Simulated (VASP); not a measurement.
All values below come from PBEsol GGA, VASP's PBE PAW potentials (set 64) (plane waves; VASP).

The input files of a VASP run:

**POSCAR**
```
SiC
1.0
  1.5385284524  -2.6648092054   0.0000000000
  1.5385284524   2.6648092054   0.0000000000
  0.0000000000   0.0000000000   5.0519806082
Si C
2 2
direct
  0.6666670000   0.3333330000   0.4996384767
  0.3333330000   0.6666670000   0.9996384767
  0.6666670000   0.3333330000   0.8753615233
  0.3333330000   0.6666670000   0.3753615233
```

**INCAR**
```
ALGO = Normal
EDIFF = 1E-6
EDIFFG = -0.02
ENCUT = 520
GGA = PS
IBRION = 2
ISIF = 3
ISMEAR = 0
LASPH = .TRUE.
LCHARG = .FALSE.
LREAL = .FALSE.
LWAVE = .FALSE.
NELM = 100
NSW = 60
PREC = Accurate
SIGMA = 0.05
SYSTEM = SiC
```

KPOINTS:
```
Automatic mesh
0
Gamma
8 8 4
0 0 0
```

POTCAR, in this order: Si C (PBE.64 set). Program: vasp_std.

The resulting files:

File OSZICAR:
```
       N       E                     dE             d eps       ncg     rms          rms(c)
DAV:   1     0.355457296848E+02    0.35546E+02   -0.75607E+03   720   0.120E+03
DAV:   2    -0.323438112783E+02   -0.67890E+02   -0.62116E+02  1012   0.191E+02
DAV:   3    -0.353884633997E+02   -0.30447E+01   -0.30300E+01   956   0.413E+01
DAV:   4    -0.354231942061E+02   -0.34731E-01   -0.34710E-01   888   0.516E+00
DAV:   5    -0.354237756617E+02   -0.58146E-03   -0.58135E-03   932   0.639E-01    0.124E+01
DAV:   6    -0.319774741140E+02    0.34463E+01   -0.99090E+00   880   0.199E+01    0.562E+00
DAV:   7    -0.318507454946E+02    0.12673E+00   -0.86385E-01   900   0.618E+00    0.239E+00
DAV:   8    -0.318234521076E+02    0.27293E-01   -0.49179E-02   836   0.161E+00    0.502E-01
DAV:   9    -0.318214406733E+02    0.20114E-02   -0.54675E-03   876   0.545E-01    0.127E-01
DAV:  10    -0.318215470502E+02   -0.10638E-03   -0.41513E-04   848   0.152E-01    0.501E-02
DAV:  11    -0.318215464210E+02    0.62918E-06   -0.44710E-05   884   0.537E-02    0.105E-02
DAV:  12    -0.318215467195E+02   -0.29851E-06   -0.19388E-06   648   0.110E-02
   1 F= -.31821547E+02 E0= -.31821547E+02  d E =-.318215E+02
```

**OUTCAR**
```
------------------------ aborting loop because EDIFF is reached ----------------------------------------
  FORCE on cell =-STRESS in cart. coord.  units (eV):
  Direction    XX          YY          ZZ          XY          YZ          ZX
  --------------------------------------------------------------------------------------
  Total        0.0233572      0.0233572     -0.0383820      0.0000000      0.0000000      0.0000000
  in kB        0.9033744      0.9033742     -1.4844805      0.0000000      0.0000000      0.0000000
  external PRESSURE =       0.1074227 kB  Pullay stress =       0.0000000 kB
  volume of cell :       41.43
      direct lattice vectors                 reciprocal lattice vectors
     1.538528452 -2.664809205  0.000000000     0.324985865 -0.187630694  0.000000000
     1.538528452  2.664809205  0.000000000     0.324985865  0.187630694  0.000000000
     0.000000000  0.000000000  5.051980608     0.000000000  0.000000000  0.197942169
  FREE ENERGIE OF THE ION-ELECTRON SYSTEM (eV)
  ---------------------------------------------------
  free  energy   TOTEN  =       -31.8215467195 eV

  energy  without entropy=      -31.8215467195  energy(sigma->0) =      -31.82154672

 reached required accuracy - stopping structural energy minimisation
```
(Selected blocks of OUTCAR.)

### OUTCAR
```
 val. band max:        8.1939723448   @ k =   0.0000   0.0000   0.0000

 cond. band min:      10.5634670112   @ k =   0.3750   0.2500   0.0000


 Fermi energy:         8.4760922382

 k-point     1 :       0.0000    0.0000    0.0000
  band No.  band energies     occupation
      1      -7.3861      2.00000
      2      -3.7903      2.00000
      3      -0.5647      2.00000
      4       6.8742      2.00000
      5       6.8743      2.00000
      6       8.0746      2.00000
      7       8.1939      2.00000
      8       8.1940      2.00000
      9      12.9270      0.00000
     10      14.3212      0.00000
     11      14.7808      0.00000
     12      14.7808      0.00000

 k-point     2 :       0.1250    0.0000    0.0000
  band No.  band energies     occupation
      1      -7.1147      2.00000
      2      -3.5595      2.00000
      3      -0.3144      2.00000
      4       5.4823      2.00000
      5       6.4364      2.00000
      6       7.2274      2.00000
      7       7.8832      2.00000
      8       8.0362      2.00000
      9      13.3159      0.00000
     10      14.5033      0.00000
     11      15.0102      0.00000
     12      15.2993      0.00000

 k-point     3 :       0.2500    0.0000    0.0000
  band No.  band energies     occupation
      1      -6.3178      2.00000
      2      -2.9220      2.00000
      3       0.3732      2.00000
      4       3.0448      2.00000
      5       5.2268      2.00000
      6       5.6566      2.00000
      7       7.1624      2.00000
      8       7.5871      2.00000
      9      12.1322      0.00000
     10      13.9210      0.00000
     11      15.3749      0.00000
     12      15.7635      0.00000

 k-point     4 :       0.3750    0.0000    0.0000
  band No.  band energies     occupation
      1      -5.0804      2.00000
      2      -2.2630      2.00000
      3       0.5371      2.00000
      4       1.9609      2.00000
      5       3.1590      2.00000
      6       5.0659      2.00000
...
```

The compound is SiC in the wurtzite structure, the rare 2H polytype. It was relaxed first. The start is the result of an earlier pass.
